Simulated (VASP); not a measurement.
```
CELL_PARAMETERS angstrom
      2.74739     0.00000     0.00000
     -1.37369     2.37931     0.00000
      0.00000     0.00000    28.24313
ATOMIC_POSITIONS crystal
  Tc 0.66667 0.33333 0.38312
  Tc 0.33333 0.66667 0.30520
  Tc 0.66667 0.33333 0.53896
  Tc 0.33333 0.66667 0.46104
  Tc 0.66667 0.33333 0.69480
  Tc 0.33333 0.66667 0.61688
```

All values below come from PBE GGA, VASP's PBE PAW potentials (set 64) (plane waves; VASP 6.6.1). Numerical set-up: PREC = Normal, EDIFF = 1E-5, 400 eV cut-off, 12×12×1 Γ-centred mesh, first-order Methfessel-Paxton smearing of 0.10 eV, potentials Tc_pv.

**Question.** The ions are relaxed. Predict the relaxed structure.

**Answer.** 
```
CELL_PARAMETERS angstrom
      2.74739     0.00000     0.00000
     -1.37369     2.37931     0.00000
      0.00000     0.00000    28.24313
ATOMIC_POSITIONS crystal
  Tc 0.66667 0.33333 0.38002
  Tc 0.33333 0.66667 0.30775
  Tc 0.66667 0.33333 0.53726
  Tc 0.33333 0.66667 0.46274
  Tc 0.66667 0.33333 0.69225
  Tc 0.33333 0.66667 0.61998
```

**Question.** How much energy does the relaxation gain?

**Answer.** The energy (σ→0) changes by -45.8 meV/atom, in 7 ionic steps.

The cell is a thin slab with vacuum, built from Tc (hcp): (001) face.
